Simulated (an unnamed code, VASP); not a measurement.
# TiTe2 in two plane-wave programs, part 2 of 2

Aim: how closely do two programs agree when they are given the same cell, functional and k mesh? The cell is taken from a series of runs on this material, whose earlier steps may have relaxed, scaled, displaced or heated it; both programs get it as it stands.

VASP 6.6.1 and the unnamed code.

So far: The structure; VASP: zone-centre phonons, PBE, pair 1.

### 3. The unnamed code: zone-centre phonons, PBE, pair 1

Level of this step: the unnamed code beside VASP: Kohn-Sham DFT, plane waves, PBE (unnamed code).

The unnamed code runs on its PAW soft_1 files.

The same cell, functional, mesh and smearing now go to the unnamed code, which takes its cutoff from its data sets.

Input file input.yaml:

```yaml
crystal:
  lattice:
    - [3.7478685862, 0.0, 0.0]
    - [-1.8739342931, 3.375579382, 0.0]
    - [0.0, 0.0, 31.0]
  atoms:
    - { symbol: Ti, position: [0.3355071023, 0.6710142046, 0.3225806452] }
    - { symbol: Te, position: [0.6655797822, 0.3311595643, 0.379533798] }
    - { symbol: Te, position: [0.6655797822, 0.3311595643, 0.2656274924] }
  periodic: [true, true, false]
kpoints:
  mp_grid: { grid: [12, 12, 1] }
hamiltonian:
  xc: pbe
  pseudopotentials: { kind: paw, paw: { folder: soft_1 } }
scf:
  occupations: { method: gaussian, width: 0.01 }
output:
  eigenvalues: true
phonons:
  method: dfpt
```

Launch:

```bash
$ dft run input.yaml --threads 4 --pin off --max-ram 16384MiB --backend cpu --events-out ev --progress --plain --runs-dir out
```

Numbers of over 12 decimals in the logs are rounded to 6 here.

Log:

```text
Warning: crystal.symmetry: narrowed to the stabiliser of the run's FFT grids — unitary ops 4 → 2. A phonons.method: dfpt run fills in the rows of the dynamical matrix that it does not solve by its symmetry operations, which is exact only for operations that map its FFT grids onto themselves: filled in by any other, the frequencies could depend on the order in which like atoms are typed, or, by more than the grids' own error, on where the crystal sits among the grids' points. Excluded: 2 operations. The run can therefore solve more perturbations, solve them on more k-points, or both, and cost more. [rest of the remark cut]
Engine: dft, aarch64-unknown-linux-gnu
Pseudopotentials: kind: paw
Pseudopotential: Ti, paw, valence charge 12, recommended cutoff 420 eV (normal), soft_1/Ti.paw
Pseudopotential: Te, paw, valence charge 16, recommended cutoff 420 eV (normal), soft_1/Te.paw
Functional definition: PBE
  parameter kappa = 0.804
  parameter beta = 0.066725
  exchange = pbe_x(kappa = kappa, mu = beta*pi^2/3)
  correlation = pbe_c(beta = beta)
Crystal: 3 atoms, lattice volume = 392.188 Å³
Basis set: ecut = 420 eV, 7695 PW (Γ), exchange–correlation on 54×54×432 points (8 copies of the dense FFT grid, shifted against one another)
Bands: 27, of which v1, the nominal top of the filled ones, is band 22 counted from 1 (21 counted from 0)
Symmetry: 4 space group operations
k-points: 43 of 144 (irreducible under 2 space group operations, time reversal used)
Non-local potential: Ti, projectors of the file, l = 0: 3, l = 1: 2, l = 2: 3, l = 3: 1
Non-local potential: Te, projectors of the file, l = 0: 2, l = 1: 2, l = 2: 2, l = 3: 1
PAW form: soft (Blöchl's): semilocal exchange-correlation on the pseudo side does not see the compensation charge
PAW one-centre angular grid: Ti, 590 points (default); XC on 64 Gauss nodes
PAW one-centre angular grid: Te, 590 points (default); XC on 64 Gauss nodes
Initial density: superposition of atomic densities (neutral atoms: chi_scale 0, normalization atom)
Initial wavefunctions: pseudopotential atomic-orbital guess
Functional: x = pbe(κ = 0.804, μ = 0.219515), c = pbe(β = 0.066725)
iter 1 solved again at ethr=2.48e-3 eV; its pass at ethr=3.10e-3 eV (dr2=1.09e0 eV) is discarded
SCF iter   1: F=—  HF=-16461.728788 eV  |F-HF|=—  |Δ(HF+E_count)|=         —  Δρ=1.50e-2  dr2=1.09e0  ethr=2.48e-3  ⟨swp⟩=1.5  Hψ=9921  notcnv=0
preconditioner: auto → Resta (q_TF=auto, 1.895 Å⁻¹)  ε∞=2.5  [insulator: Δε(μ)=0.171 eV  Ē_g=6.060 eV  σ=0.010 eV  W_gap=1.00  n_scr=24 (ndim 8)  ℏωp=7.5 eV  f_vac=0.746  D(μ)=0.00/eV (n_scr^D=0)  ε∞_Penn≈2.5  vacuum switching on, ρ_ref=2.7e-3 e/Å³]
SCF iter   2: F=—  HF=-16461.523559 eV  |F-HF|=—  |Δ(HF+E_count)|=   2.05e-1  Δρ=7.14e-3  dr2=1.88e-1  ethr=2.48e-3  ⟨swp⟩=3.1  Hψ=2146  notcnv=0
SCF iter   3: F=—  HF=-16461.583353 eV  |F-HF|=—  |Δ(HF+E_count)|=   5.98e-2  Δρ=9.31e-3  dr2=7.50e-1  ethr=4.27e-4  ⟨swp⟩=4.2  Hψ=2284  notcnv=0  defer=4  recentre
SCF iter   4: F=—  HF=-16461.515989 eV  |F-HF|=—  |Δ(HF+E_count)|=   6.74e-2  Δρ=3.00e-3  dr2=5.08e-2  ethr=4.27e-4  ⟨swp⟩=4.2  Hψ=2471  notcnv=0  defer=41
SCF iter   5: F=—  HF=-16461.513222 eV  |F-HF|=—  |Δ(HF+E_count)|=   2.77e-3  Δρ=4.08e-4  dr2=6.47e-4  ethr=1.15e-4  ⟨swp⟩=2.9  Hψ=1715  notcnv=0  defer=43
SCF iter   6: F=—  HF=-16461.513433 eV  |F-HF|=—  |Δ(HF+E_count)|=   2.12e-4  Δρ=2.37e-4  dr2=4.92e-4  ethr=1.47e-6  ⟨swp⟩=3.8  Hψ=2667  notcnv=0  defer=43
SCF iter   7: F=—  HF=-16461.513405 eV  |F-HF|=—  |Δ(HF+E_count)|=   2.88e-5  Δρ=6.39e-5  dr2=3.21e-5  ethr=1.12e-6  ⟨swp⟩=2.2  Hψ=1349  notcnv=0  defer=43
SCF iter   8: F=—  HF=-16461.513400 eV  |F-HF|=—  |Δ(HF+E_count)|=   4.99e-6  Δρ=1.11e-5  dr2=1.02e-6  ethr=7.30e-8  ⟨swp⟩=2.7  Hψ=1581  notcnv=0  defer=43
SCF iter   9: F=—  HF=-16461.513462 eV  |F-HF|=—  |Δ(HF+E_count)|=   6.23e-5  Δρ=2.29e-6  dr2=2.45e-8  ethr=2.32e-9  ⟨swp⟩=2.9  Hψ=2096  notcnv=0  defer=43
SCF iter  10: F=—  HF=-16461.513462 eV  |F-HF|=—  |Δ(HF+E_count)|=   1.68e-9  Δρ=1.25e-6  dr2=2.25e-8  ethr=5.56e-11  ⟨swp⟩=3.4  Hψ=2421  notcnv=0  defer=43
SCF iter  11: F=—  HF=-16461.513462 eV  |F-HF|=—  |Δ(HF+E_count)|=   2.22e-9  Δρ=5.05e-7  dr2=3.88e-9  ethr=5.12e-11  ⟨swp⟩=2.1  Hψ=1453  notcnv=0  defer=43
SCF iter  12: F=—  HF=-16461.513462 eV  |F-HF|=—  |Δ(HF+E_count)|=  3.06e-10  Δρ=1.19e-7  dr2=1.97e-10  ethr=8.82e-12  ⟨swp⟩=2.4  Hψ=1529  notcnv=0  defer=43
SCF iter  13: F=—  HF=-16461.513462 eV  |F-HF|=—  |Δ(HF+E_count)|=  4.00e-11  Δρ=7.41e-8  dr2=3.69e-11  ethr=1.00e-12  ⟨swp⟩=2.4  Hψ=1732  notcnv=0  defer=43
SCF iter  14: F=-16461.513462 eV  HF=-16461.513462 eV  |F-HF|=7.28e-11  |Δ(HF+E_count)|=  7.28e-12  Δρ=1.28e-8  dr2=8.91e-13  ethr=1.00e-12  ⟨swp⟩=18.0  Hψ=7519  notcnv=0
SCF 1 converged in 14 iterations: F = -16461.513462 eV  dr2 = 8.91e-13
  greatest PAW one-centre occupation: 0.999 electrons in one spin orbital (limit 2), on the Ti atom at site 0 (counted from 0), in its partial waves of l = 0
DFPT response loops at Γ: preconditioner auto → none (the input reference at scf.mixing.eps_inf says where Resta's filter doesn't serve); β = 0.50; Broyden in place of MSR1
SCF converged after 14 iterations
Free energy (F): -16461.513462 eV
Harris-Foulkes:  -16461.513462 eV  (|F-HF|=7.28e-11)
Internal energy: -16461.513462 eV  (E = F + TS)
E sigma→0 (E₀):  -16461.513462 eV
Fermi energy:    -5.291949 eV
--- Per-component energies (eV) ---
  E_band       = -1333.523168
  E_kinetic    = 622.378231
  E_local      = -86225.696804  (includes V_loc(G=0)·N_el)
  E_nonlocal   = 193.326565
  E_hartree    = 42695.568231
  E_xc         = -359.581832
  E_vxc        = -347.279080  (∫ρ·V_xc dr)
  E_paw        = -10385.662262  (= ΣΔE_a)
  E_vpaw       = -967.388760  (= ΣTr[D̂ρ^β])
  E_aug_tail   = 0.000107  (compensation charges beyond the density's cutoff)
  E_ewald      = 36998.154302
  E_smearing   = -0.000000  (= −TS)
  E_closure    = 0.000000  (closes the sum)
  Σ components = -16461.513462   (vs F -16461.513462, Δ=0.00e0)
--- Band table (eV; the first three rows and the last of 43) ---
  k-point 0: bands = [... 18 lower, -6.1237, -6.1143, -5.5806, -5.3875, -4.4374, -2.8056, -2.7369, -2.6680, ... 1 higher]
  k-point 1: bands = [... 18 lower, -6.2185, -6.0836, -5.6327, -5.4810, -4.4896, -3.0257, -3.0154, -2.6108, ... 1 higher]
  k-point 2: bands = [... 18 lower, -6.5669, -5.9981, -5.7870, -5.7114, -4.6705, -3.3659, -3.2568, -2.9212, ... 1 higher]
  k-point 42: bands = [... 18 lower, -7.8675, -7.3589, -7.2155, -5.8284, -4.8663, -3.6642, -3.5299, -3.0860, ... 1 higher]
--- Phonons (Γ-DFPT): 9 representative perturbations + reference, on 43 of 144 k-points (Σ response iterations 40) ---
  ASR residual: 6.990e-5 → 0.000e0 eV/Å²; symmetrization residual: 4.547e-5 eV/Å²
  The last average, over the group as it would stand without the narrowing to the FFT grids, took up to 5.052e-6 eV/Å² of the zone centre's force constants
  ASR residual per site (eV/Å²): 6.99e-5 4.47e-5 3.47e-5
  Γ frequencies (cm⁻¹): 0.00 0.00 0.00 48.41 54.25 145.66 184.17 197.76 241.66
  non-analytic LO–TO correction: not included (Born effective charges unavailable; polar crystals: no LO–TO splitting at Γ)
```

The job ended after 2.4 min (4 threads of Arm Neoverse V1, shared host; peak memory 1.8 GiB).

In the SCF lines HF is the Harris–Foulkes energy and dr2 the Hartree energy of the density residual, in eV; the loop may stop once dr2 is under the threshold and the program's other checks hold. Hψ counts applications of the Hamiltonian.

### 4. Differences

Known differences besides the potentials themselves: the unnamed code cuts the interaction across the vacuum, VASP repeats the sheet without a dipole correction; the data sets hold 44 valence electrons in the unnamed code (on its PAW soft_1 files) and 24 in VASP; the cutoff is 420 eV in the unnamed code and 500 eV in VASP. Total energies have different zeros and are not compared.

The two programs side by side:

| quantity | unnamed code | VASP | difference |
| --- | --- | --- | --- |
| optical mode 1 (cm⁻¹) | 48.4 | 48.1 | +0.3 |
| optical mode 2 (cm⁻¹) | 54.2 | 53.9 | +0.70 % |
| optical mode 3 (cm⁻¹) | 145.7 | 145.9 | -0.16 % |
| optical mode 4 (cm⁻¹) | 184.2 | 184.4 | -0.15 % |
| optical mode 5 (cm⁻¹) | 197.8 | 197.5 | +0.11 % |
| optical mode 6 (cm⁻¹) | 241.7 | 241.8 | -0.06 % |

Modes are paired by rising frequency, not by their patterns, so a pair may set unlike modes beside each other; they are those without the splitting of longitudinal modes. Where the cell holds vacuum, a pressure given here is an average over it and none of the material.

### 5. The unnamed code: zone-centre phonons, PBE, pair 2

Second derivatives magnify differences that forces hide, and they need a tight electronic threshold.

The cell is taken from a series of runs on this material, whose earlier steps may have relaxed, scaled, displaced or heated it; both programs get it as it stands.

input.yaml, the sections that differ from step 3:

```yaml
crystal:
  lattice:
    - [3.9352620156, 0.0, 0.0]
    - [-1.9676310078, 3.2457494057, 0.0]
    - [0.0, 0.0, 31.0]
  atoms:
    - { symbol: Ti, position: [0.330155022, 0.660310044, 0.3225806452] }
    - { symbol: Te, position: [0.6682558223, 0.3365116446, 0.3793706326] }
    - { symbol: Te, position: [0.6682558223, 0.3365116446, 0.2657906578] }
  periodic: [true, true, false]
# kpoints, hamiltonian, scf, output, phonons: as in step 3
```

Log:

```text
[...]
Crystal: 3 atoms, lattice volume = 395.959 Å³
Basis set: ecut = 420 eV, 7795 PW (Γ), exchange–correlation on 54×54×432 points (8 copies of the dense FFT grid, shifted against one another)
Bands: 27, of which v1, the nominal top of the filled ones, is band 22 counted from 1 (21 counted from 0)
Symmetry: 4 space group operations
[...]
k-point 2: bands = [... 18 lower, -6.4331, -6.3266, -6.0353, -5.6521, -4.6060, -3.3175, -3.2458, -3.2219, ... 1 higher]
  k-point 42: bands = [... 18 lower, -7.9490, -7.4592, -7.1960, -5.9217, -4.7934, -3.9086, -3.5377, -3.0611, ... 1 higher]
[...]
ASR residual: 2.859e-5 → 0.000e0 eV/Å²; symmetrization residual: 3.738e-5 eV/Å²
[...]
ASR residual per site (eV/Å²): 2.86e-5 2.60e-5 2.59e-5
  Γ frequencies (cm⁻¹): 0.00 0.00 0.00 45.36 53.45 145.12 186.59 197.27 237.85
[...]
[key lines of the parts left out:]
SCF converged after 13 iterations
Free energy (F): -16461.497332 eV
Fermi energy:    -5.294928 eV
```

Run time: 2.5 min. Hardware: 4 threads of Arm Neoverse V1, shared host; peak memory 1.9 GiB.

### 6. VASP: zone-centre phonons, PBE, pair 2

The same cell, functional, mesh and smearing now go to VASP, with its own data sets.

Input file INCAR:

```
SYSTEM = TiTe2
PREC = Accurate
ENCUT = 500
EDIFF = 1E-08
NELM = 120
ISMEAR = 0
SIGMA = 0.01
LREAL = .FALSE.
ALGO = Normal
GGA = PE
NBANDS = 18
LASPH = .TRUE.
LORBIT = 11
LWAVE = .FALSE.
LCHARG = .FALSE.
ISIF = 2
IBRION = 8
GGA_COMPAT = .FALSE.
EFERMI = MIDGAP
NELMDL = -8
KPAR = 2
```

Input file POSCAR:

```
TiTe2
1.0
    3.9352620156      0.0000000000      0.0000000000
   -1.9676310078      3.2457494057      0.0000000000
    0.0000000000      0.0000000000     31.0000000000
Ti Te
1 2
Direct
    0.3301550220      0.6603100440      0.3225806452
    0.6682558223      0.3365116446      0.3793706326
    0.6682558223      0.3365116446      0.2657906578
```

Input file KPOINTS:

```
Automatic mesh
0
Gamma
12 12 1
0 0 0
```

The projector-augmented-wave data sets are Ti_sv and Te (PBE family, release 64).

Launch:

```bash
$ mpirun -np 2 vasp_std
```

Log:

```text
[... set-up lines as in an earlier step ...]
 entering main loop
       N       E                     dE             d eps       ncg     rms          rms(c)
DAV:   1     0.145061032903E+03    0.14506E+03   -0.97899E+03  1900   0.927E+02
DAV:   2     0.120950189477E+01   -0.14385E+03   -0.14141E+03  2076   0.216E+02
DAV:   3    -0.172483902022E+02   -0.18458E+02   -0.18402E+02  2854   0.704E+01
DAV:   4    -0.183083892878E+02   -0.10600E+01   -0.10552E+01  2154   0.165E+01
[...]
DAV:  30    -0.158327139407E+02   -0.10312E-06   -0.22389E-10  1346   0.174E-04    0.747E-05
DAV:  31    -0.158327139903E+02   -0.49669E-07    0.70439E-10   978   0.872E-05    0.517E-05
DAV:  32    -0.158327139976E+02   -0.72755E-08    0.91232E-10   902   0.504E-05
   1 F= -.15832714E+02 E0= -.15832714E+02  d E =-.838010E-63
 Linear response reoptimize wavefunctions to high precision
DAV:   1    -0.158327140050E+02   -0.73514E-08    0.90505E-10  1192   0.309E-05
DAV:   2    -0.158327140050E+02   -0.18190E-10    0.96465E-10   914   0.125E-05
 Linear response DOF=           6
 Linear response progress:
[...]
RMM:  15    -0.421602635555E-01   -0.22592E-07    0.11806E-08  3690   0.676E-05    0.128E-05
RMM:  16    -0.421602462801E-01    0.17275E-07   -0.28402E-09  3989   0.363E-05    0.730E-06
RMM:  17    -0.421602506495E-01   -0.43695E-08    0.11808E-08  3818   0.237E-05    0.426E-06
 first order change of Fermi-energy   0.43790E+00
 force on displaced ion       2 direction 2 :  -0.000  -1.773  -0.278
 Linear response progress:
  Degree of freedom:   6/  6
       N       E                     dE             d eps       ncg     rms          rms(c)
RMM:   1    -0.798230206160E-01   -0.79823E-01    0.35855E-02  3682   0.113E+00
RMM:   2    -0.787189570653E-01    0.11041E-02   -0.44865E-03  3376   0.319E-01    0.108E-01
RMM:   3    -0.789071960048E-01   -0.18824E-03   -0.97052E-04  2994   0.228E-01    0.132E-01
RMM:   4    -0.786811135460E-01    0.22608E-03   -0.39062E-04  2965   0.164E-01    0.454E-02
[...]
RMM:  15    -0.787349257575E-01   -0.15954E-06   -0.15283E-07  3863   0.140E-04    0.187E-05
RMM:  16    -0.787349692739E-01   -0.43516E-07   -0.51896E-08  3715   0.924E-05    0.965E-06
RMM:  17    -0.787349667435E-01    0.25304E-08   -0.34738E-08  3702   0.700E-05    0.599E-06
 first order change of Fermi-energy   0.66056E+00
 force on displaced ion       2 direction 3 :  -0.000  -0.241  -7.086
 Linear response finished
```

From OUTCAR (step 6):

```text
  Total       -1.9471654     -0.7076600      0.0399946      0.0000000      0.0000000      0.0000000
  in kB       -7.8788548     -2.8634189      0.1618308      0.0000000      0.0000000      0.0000000
  external PRESSURE =      -3.5268143 kB  Pullay stress =       0.0000000 kB

 POSITION                                       TOTAL-FORCE (eV/Angst)
 -----------------------------------------------------------------------------------
      0.00000      2.14320     10.00000        -0.000000     -0.001919      0.000000
      1.96763      1.09223     11.76049         0.000000      0.000959      0.014897
      1.96763      1.09223      8.23951         0.000000      0.000959     -0.014897
 -----------------------------------------------------------------------------------
    total drift:                                0.000006      0.000515     -0.000050

[... 1 part as in an earlier step ...]

[... 1 further part left out ...]
```

### 7. Comparison

What differs besides the data sets and the points named for the pairs above, as far as they apply: the data sets hold 44 valence electrons in the unnamed code (on its PAW soft_1 files) and 24 in VASP. Total energies have different zeros and are not compared.

The two programs side by side:

| quantity | unnamed code | VASP | difference |
| --- | --- | --- | --- |
| optical mode 1 (cm⁻¹) | 45.4 | 45.0 | +0.4 |
| optical mode 2 (cm⁻¹) | 53.5 | 53.1 | +0.67 % |
| optical mode 3 (cm⁻¹) | 145.1 | 145.3 | -0.13 % |
| optical mode 4 (cm⁻¹) | 186.6 | 186.6 | -0.02 % |
| optical mode 5 (cm⁻¹) | 197.3 | 197.5 | -0.11 % |
| optical mode 6 (cm⁻¹) | 237.8 | 237.8 | +0.04 % |

Modes are paired by rising frequency, not by their patterns, so a pair may set unlike modes beside each other; they are those without the splitting of longitudinal modes. Where the cell holds vacuum, a pressure given here is an average over it and none of the material.

### 8. Summary of results

| Quantity | Value |
| --- | --- |
| r.m.s. difference of the optical zone-centre modes, each program's sorted by frequency (zone-centre phonons, PBE, pair 1) | 0.27 cm⁻¹ |
| difference in optical mode 2 (zone-centre phonons, PBE, pair 1) | +0.7 % |
| r.m.s. difference of the optical zone-centre modes, each program's sorted by frequency (zone-centre phonons, PBE, pair 2) | 0.24 cm⁻¹ |
| difference in optical mode 2 (zone-centre phonons, PBE, pair 2) | +0.7 % |

**Reading.** The r.m.s. difference of the optical zone-centre modes, each program's sorted by frequency is 0.27 cm⁻¹ (zone-centre phonons, PBE, pair 1). The data sets hold unlike numbers of valence electrons (44 in the unnamed code and 24 in VASP), so part of the differences may come from the potentials. Among the rows given in per cent, the largest difference of the zone-centre phonons, PBE, pair 1 pair is in optical mode 2, +0.7 %. Among the rows given in per cent, the largest difference of the zone-centre phonons, PBE, pair 2 pair is in optical mode 2, +0.7 %. Such differences can come from data sets, numerical settings and the points named under the comparisons, not from the functional's error against experiment.

[Lines on the potential files, build, host, timing and source positions are cut from VASP's logs without a mark.]

[Logs are printed without paths, hosts, clocks, repeated set-up lines and the standing remarks that a program may print on its own settings, such as how far it seeks lower states.]

[Hosts, paths, dates, database ids (printed as entryN), source tags and the programs' standing remarks are cut or masked in the printed files.]

[VASP runs that did not converge can be left out without a line of their own.]
